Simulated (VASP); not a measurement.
# SnGe2: structure and properties in VASP

Wanted: the relaxed cell of SnGe2 and its properties. The steps: rough relaxation of the start cell, relaxing cell and atoms (PBEsol), second relaxation, single point with fields (PBEsol), bands along the symmetry lines (PBEsol), total and projected DOS (PBEsol), band structure (PBEsol + SOC), band structure (TB-mBJ) and elastic constants (PBEsol). The cell is invented: it takes the structure of a Materials Project entry for CaGe2 (space group 166 there), with some of its atoms replaced by other elements, volume scaled by an estimate. It may not be a known or stable phase. The atoms of the start are displaced at random from the sites of a R-3m cell.

Method: PBEsol; plane waves and PAW (Sn_d, Ge_d), in the first sound run; inputs show where later runs differ, in VASP 6.6.1.

## (1) The structure

Before any relaxation, the start is as follows. The structure is monoclinic, space group Cm (No. 8). That holds within 0.01 Å; VASP, at its tighter tolerance, finds 1 operation. The conventional cell has a = 7.001 Å, b = 4.042 Å, c = 5.824 Å, α = 90.00°, β = 113.62°, γ = 90.00°. Sn has 8 Ge at 3.13 to 3.25 Å nearest. Ge has 3 Ge at 2.58 to 2.60 Å and 4 Sn at 3.15 to 3.21 Å nearest. Nearest to Ge lie 3 Ge at 2.58 to 2.60 Å and 4 Sn at 3.13 to 3.25 Å. It derives from CaGe2. it takes the structure of a Materials Project entry for CaGe2 (space group 166 there), with some of its atoms replaced by other elements, volume scaled by an estimate. Farther neighbours are not listed. That group holds within 0.01 Å; judged at 0.001 Å it is P1 (No. 1).

Coordinates:

```
Sn Ge
1.0
     2.02108    1.16687    5.33578
    -2.02108    1.16687    5.33578
     0.00000   -2.33375    5.33578
Sn Ge
1 2
Direct
  0.99860 0.00057 0.99716
  0.79806 0.79782 0.79889
  0.20203 0.20361 0.19968
```

## (2) Rough relaxation of the start cell

The start is only an estimate, so a cheap relaxation brings it near a minimum before any careful run. PBEsol restores the gradient expansion of exchange and is tuned for the cells of solids.

Contents of INCAR:

```
SYSTEM = SnGe2
PREC = Normal
ENCUT = 410
EDIFF = 1E-05
NELM = 60
ISMEAR = 0
SIGMA = 0.05
LREAL = .FALSE.
ALGO = Fast
GGA = PS
NBANDS = 27
LORBIT = 11
LWAVE = .FALSE.
LCHARG = .FALSE.
IBRION = 2
NSW = 40
ISIF = 3
EDIFFG = -0.04
```

Contents of POSCAR:

```
SnGe2
1.0
    2.0210840000      1.1668740000      5.3357840000
   -2.0210840000      1.1668740000      5.3357840000
    0.0000000000     -2.3337470000      5.3357840000
Sn Ge
1 2
Direct
   -0.0014010000      0.0005660000     -0.0028420000
    0.7980630000      0.7978230000      0.7988940000
    0.2020330000      0.2036130000      0.1996780000
```

Contents of KPOINTS:

```
Automatic mesh
0
Gamma
5 5 5
0 0 0
```

Potentials, in the order of the species: Sn_d and Ge_d (PBE family, release 64).

Launch:

```
$ mpirun -np 1 vasp_std
```

Log:

```text
[banner, memory and clock lines left out]
running    1 mpi-ranks, on    1 nodes
 distrk:  each k-point on    1 cores,    1 groups
 distr:  one band on    1 cores,    1 groups

 POSCAR found type information on POSCAR SnGe
 POSCAR found :  2 types and       3 ions
|                                                                             |
|               ----> ADVICE to this user running VASP <----                  |
|                                                                             |
|     You enforced a specific xc type in the INCAR file but a different       |
|     [... a line on the potential file left out ...]
|     I HOPE YOU KNOW WHAT YOU ARE DOING!                                     |
|                                                                             |

 LDA part: xc-table for (Slater+PW92), standard interpolation
 POSCAR, INCAR and KPOINTS ok, starting setup
 FFT: planning ... GRIDC
 FFT: planning ... GRID_SOFT
 FFT: planning ... GRID
 WAVECAR not read
 entering main loop
       N       E                     dE             d eps       ncg     rms          rms(c)
DAV:   1     0.313751333339E+03    0.31375E+03   -0.19243E+04  3661   0.322E+03
DAV:   2     0.364090944681E+02   -0.27734E+03   -0.27250E+03  3418   0.614E+02
DAV:   3    -0.115099202717E+02   -0.47919E+02   -0.47494E+02  3866   0.182E+02
DAV:   4    -0.136444259365E+02   -0.21345E+01   -0.21302E+01  3866   0.454E+01
DAV:   5    -0.136964300286E+02   -0.52004E-01   -0.51999E-01  4387   0.705E+00    0.274E+00
RMM:   6    -0.135277204720E+02    0.16871E+00   -0.15656E-01  3766   0.287E+00    0.151E+00
RMM:   7    -0.135017775166E+02    0.25943E-01   -0.79153E-02  3748   0.215E+00    0.439E-01
RMM:   8    -0.134996781660E+02    0.20994E-02   -0.14611E-02  3897   0.111E+00    0.947E-02
RMM:   9    -0.134994608570E+02    0.21731E-03   -0.40358E-03  4149   0.555E-01    0.705E-02
RMM:  10    -0.134995201366E+02   -0.59280E-04   -0.11380E-03  4827   0.286E-01    0.289E-02
RMM:  11    -0.134995502919E+02   -0.30155E-04   -0.26786E-04  3912   0.114E-01    0.678E-03
RMM:  12    -0.134995556265E+02   -0.53346E-05   -0.66179E-05  3104   0.597E-02
   1 F= -.13499556E+02 E0= -.13498887E+02  d E =-.134996E+02
 curvature:   0.00 expect dE= 0.000E+00 dE for cont linesearch  0.000E+00
 trial: gam= 0.00000 g(F)=  0.109E-02 g(S)=  0.961E-01 ort = 0.000E+00 (trialstep = 0.100E+01)
 search vector abs. value=  0.972E-01
 bond charge predicted
       N       E                     dE             d eps       ncg     rms          rms(c)
DAV:   1    -0.157512642269E+02   -0.22517E+01   -0.34793E+01  4304   0.837E+01    0.864E+00
RMM:   2    -0.140121090307E+02    0.17392E+01   -0.28845E+00  3776   0.217E+01    0.411E+00
RMM:   3    -0.135626044239E+02    0.44950E+00   -0.10475E+00  3695   0.114E+01    0.944E-01
RMM:   4    -0.135394415157E+02    0.23163E-01   -0.15740E-01  4103   0.380E+00    0.493E-01
RMM:   5    -0.135431015432E+02   -0.36600E-02   -0.39964E-02  4535   0.161E+00    0.185E-01
RMM:   6    -0.135436681632E+02   -0.56662E-03   -0.10925E-02  4284   0.858E-01    0.548E-02
RMM:   7    -0.135440494747E+02   -0.38131E-03   -0.43515E-03  4726   0.445E-01    0.274E-02
RMM:   8    -0.135442258774E+02   -0.17640E-03   -0.19093E-03  3853   0.231E-01    0.223E-02
RMM:   9    -0.135443073190E+02   -0.81442E-04   -0.87982E-04  3316   0.165E-01    0.147E-02
RMM:  10    -0.135443560250E+02   -0.48706E-04   -0.54004E-04  3071   0.116E-01    0.148E-02
RMM:  11    -0.135443804952E+02   -0.24470E-04   -0.24545E-04  2933   0.719E-02    0.235E-02
RMM:  12    -0.135443870772E+02   -0.65820E-05   -0.13421E-04  2826   0.675E-02    0.128E-02
RMM:  13    -0.135443921870E+02   -0.51099E-05   -0.68616E-05  2803   0.372E-02
   2 F= -.13544392E+02 E0= -.13543448E+02  d E =-.448366E-01
[... from here on, the cycles between the ionic steps are left out ...]
   3 F= -.13544540E+02 E0= -.13543472E+02  d E =-.449846E-01
   4 F= -.13544544E+02 E0= -.13543526E+02  d E =-.449887E-01
   5 F= -.13556227E+02 E0= -.13555530E+02  d E =-.116823E-01
   6 F= -.13564615E+02 E0= -.13563250E+02  d E =-.200704E-01
   7 F= -.13567416E+02 E0= -.13566429E+02  d E =-.228715E-01
   8 F= -.13569245E+02 E0= -.13568014E+02  d E =-.247010E-01
   9 F= -.13569422E+02 E0= -.13568163E+02  d E =-.248781E-01
  10 F= -.13569523E+02 E0= -.13568295E+02  d E =-.249790E-01
  11 F= -.13569509E+02 E0= -.13568266E+02  d E =-.249642E-01
 curvature:  -1.20 expect dE=-0.472E-03 dE for cont linesearch -0.825E-04
 ZBRENT: accuracy reached
 trial: gam=-0.06356 g(F)=  0.246E-03 g(S)=  0.148E-03 ort = 0.106E-02 (trialstep = 0.153E+01)
 search vector abs. value=  0.325E-03
 bond charge predicted
       N       E                     dE             d eps       ncg     rms          rms(c)
DAV:   1    -0.135742035636E+02   -0.46977E-02   -0.15870E-01  4925   0.434E+00    0.396E-01
RMM:   2    -0.135709845646E+02    0.32190E-02   -0.69262E-03  3879   0.104E+00    0.214E-01
RMM:   3    -0.135697241563E+02    0.12604E-02   -0.30013E-03  3804   0.595E-01    0.343E-02
RMM:   4    -0.135697332922E+02   -0.91359E-05   -0.66233E-04  4290   0.249E-01    0.194E-02
RMM:   5    -0.135697504570E+02   -0.17165E-04   -0.21502E-04  4277   0.118E-01    0.155E-02
RMM:   6    -0.135697521987E+02   -0.17417E-05   -0.41418E-05  2946   0.574E-02
  12 F= -.13569752E+02 E0= -.13568574E+02  d E =-.243659E-03
 trial-energy change:   -0.000244  1 .order   -0.000314   -0.000500   -0.000128
 step:   2.0566(harm=  2.0566)  dis= 0.00307  next Energy=   -13.569845 (dE=-0.336E-03)
 reached required accuracy - stopping structural energy minimisation
```

Run time: 6 min. Hardware: 1 MPI rank of AMD EPYC 9R14 (Zen 4), shared host; peak memory 0.2 GiB.

The logs omit lines about the potential files and the build; timing stands in the text.

OUTCAR, selected parts (step 2):

```text
ion  position               nearest neighbor table
   1  0.999  0.001  0.997-   3 3.13   3 3.13   3 3.13   2 3.15   2 3.16   2 3.16   2 3.21   3 3.25

  LATTYP: Found a trigonal (rhomboedric) cell.
 ALAT       =     5.8238274667
 COS(alpha) =     0.7591304623

 Subroutine GETGRP returns: Found  1 space group operations
 (whereof  1 operations were pure point group operations)

The static configuration has the point symmetry C_1 .

 Found     63 irreducible k-points:

   k-points           NKPTS =     63   k-points in BZ     NKDIM =     63   number of bands    NBANDS=     27

   dimension x,y,z NGX =    30 NGY =   30 NGZ =   30
   dimension x,y,z NGXF=    60 NGYF=   60 NGZF=   60

   ENCUT  =  410.0 eV  30.13 Ry    5.49 a.u.   9.62  9.62  9.62*2*pi/ulx,y,z

   NELECT =      42.0000    total number of electrons

 k-points in reciprocal lattice and weights: Automatic mesh
   0.00000000  0.00000000  0.00000000       0.008
   0.20000000  0.00000000  0.00000000       0.016
   0.00000000  0.20000000  0.00000000       0.016
   0.00000000  0.00000000  0.20000000       0.016
   0.40000000  0.00000000  0.00000000       0.016
   0.00000000  0.40000000  0.00000000       0.016
  -0.00000000 -0.00000000  0.40000000       0.016
   0.20000000  0.20000000  0.00000000       0.016
  -0.20000000  0.00000000 -0.20000000       0.016
[...]
0.40000000 -0.40000000  0.40000000       0.016
   0.40000000  0.40000000 -0.40000000       0.016

 average (electrostatic) potential at core
       1-100.3998       2 -72.4153       3 -72.4147

 E-fermi :   6.5387

 k-point     1 :       0.0000    0.0000    0.0000
  band No.  band energies     occupation
    ...
     16      -5.9589      2.00000
     17      -0.1807      2.00000
     18       0.0961      2.00000
     19       6.4229      1.99895
     20       6.4290      1.99808
     21       6.7671      0.00000
     22       8.9334      0.00000
     23       8.9474      0.00000
     24       9.4439      0.00000
     25      10.0676      0.00000
    ...

 k-point     2 :       0.2000    0.0000    0.0000
  band No.  band energies     occupation
    ...
     17      -0.3041      2.00000
     18       0.9155      2.00000
     19       3.1039      2.00000
     20       5.6641      2.00000
     21       5.8597      2.00000
     22       8.0074      0.00000
     23       8.1029      0.00000
     24      10.4829      0.00000
     25      10.9655      0.00000
     26      11.6853      0.00000
    ...

 k-point     3 :       0.0000    0.2000    0.0000
  band No.  band energies     occupation
    ...
     17      -0.3057      2.00000
     18       0.9174      2.00000
     19       3.1028      2.00000
     20       5.6654      2.00000
     21       5.8553      2.00000
     22       8.0103      0.00000
     23       8.1053      0.00000
     24      10.4843      0.00000
     25      10.9684      0.00000
     26      11.6827      0.00000
    ...

  Total        0.0413279      0.0527961     -0.0400743      0.0016726      0.0076357     -0.0028684
  in kB        0.9604816      1.2270076     -0.9313459      0.0388724      0.1774575     -0.0666636
  external PRESSURE =       0.4187144 kB  Pullay stress =       0.0000000 kB

  energy-cutoff  :      410.00
  volume of cell :       68.94
      direct lattice vectors                 reciprocal lattice vectors
     1.954891209  1.125727897  5.212433300     0.255854412  0.147796867  0.063972694
    -1.953512793  1.125852727  5.211869900    -0.255863425  0.147780528  0.064043889
     0.000797457 -2.258041879  5.213591306    -0.000018638 -0.295495774  0.063825137

 POSITION                                       TOTAL-FORCE (eV/Angst)
 -----------------------------------------------------------------------------------
      1.95263     -1.12773     10.41852         0.000743     -0.000729     -0.000586
      0.00033     -0.00305     12.40399        -0.003902      0.010597     -0.008453
     -0.00156      0.00243      3.22277         0.003159     -0.009868      0.009039
 -----------------------------------------------------------------------------------
    total drift:                               -0.000910      0.001051     -0.004611

  FREE ENERGIE OF THE ION-ELECTRON SYSTEM (eV)
  ---------------------------------------------------
  free  energy   TOTEN  =       -13.5697521987 eV

  energy  without entropy=      -13.5673965863  energy(sigma->0) =      -13.56857439

 reached required accuracy - stopping structural energy minimisation

 total charge
# of ion       s       p       d       tot
------------------------------------------
    1        1.312   0.851   9.991  12.154
    2        1.185   1.100  10.018  12.303
    3        1.185   1.101  10.018  12.304
--------------------------------------------------
tot          3.682   3.051  30.028  36.761

[... 3 further parts left out ...]
```

The k-mesh is coarse for a metal. This relaxation is a rough one on cheap settings, only to bring the start near its minimum. The PAW data sets were made with PBE, which is usual practice but a small mismatch for other functionals. After so large a change of volume the plane waves of the start cell no longer fit, so the final stress carries a basis-set error.

Step by step:

| step | energy less that of the first step (eV) | largest force (eV/Å) | pressure (GPa) | volume (Å³) |
| --- | --- | --- | --- | --- |
| 1 | 0.0000 | 0.1159 | -2.99 | 75.50 |
| 2 | -0.0448 | 0.4215 | 0.37 | 70.48 |
| 3 | -0.0450 | 0.4067 | -0.06 | 70.83 |
| 4 | -0.0450 | 0.3993 | 0.10 | 70.68 |
| 5 | -0.0567 | 0.2752 | 0.10 | 70.16 |
| 6 | -0.0651 | 0.1640 | 0.00 | 69.48 |
| 7 | -0.0679 | 0.0767 | 0.12 | 68.12 |
| 8 | -0.0697 | 0.0452 | 0.03 | 68.54 |
| 9 | -0.0699 | 0.0613 | 0.26 | 68.82 |
| 10 | -0.0700 | 0.0338 | 0.13 | 68.71 |
| 11 | -0.0700 | 0.0544 | 0.06 | 68.76 |
| 12 | -0.0702 | 0.0141 | 0.04 | 68.94 |

```
     cell as run  before  after  change
           a (Å)   5.824  5.680  -2.5 %
           b (Å)   5.824  5.679  -2.5 %
           c (Å)   5.824  5.682  -2.4 %
           α (°)   40.61  40.24  -0.9 %
           β (°)   40.61  40.23  -0.9 %
           γ (°)   40.61  40.25  -0.9 %
volume (Å³/atom)   25.17  22.98  -8.7 %
```

The atoms that moved most (Å, as changes of fractional coordinates times the final cell):

```csv
atom,dx,dy,dz,length
Ge2,-0.002,0.004,-0.079,0.079
Ge3,0.001,-0.003,0.067,0.068
Sn1,0.001,-0.001,0.012,0.012
```

The relaxed structure:

```xyz
3
Lattice="1.9549 1.1257 5.2124 -1.9535 1.1259 5.2119 0.0008 -2.2580 5.2136" Properties=species:S:1:pos:R:3 pbc="T T T"
Sn   -0.0031    0.0046   -0.0075
Ge    0.0003   -0.0030   12.4040
Ge   -0.0016    0.0024    3.2228
```

This step gave:

- electrons: 42
- bands: 27
- irreducible k points: 63
- symmetry operations: 1
- free energy (TOTEN): -13.57 eV
- energy at zero smearing: -13.57 eV
- Fermi energy: 6.539 eV
- pressure: 0.04187 GPa
- metallic: yes
- SCF cycles over all ionic steps: 90

It ends with a largest force of 0.014 eV/Å and a pressure of 0.04 GPa.

[end of part 1 of 5]

[Lines on the potential files, build, host, timing and source positions are cut from VASP's logs without a mark.]

[Logs are printed without paths, hosts, clocks, repeated set-up lines and the standing remarks that a program may print on its own settings, such as how far it seeks lower states.]

[Hosts, paths, dates, database ids (printed as entryN), source tags and the programs' standing remarks are cut or masked in the printed files.]

[A measured line is paired with the nearest computed mode of its activity, which favours agreement.]

[In band tables of VASP the shares of atoms and orbitals are scaled to a sum of 1 inside the atoms' spheres.]
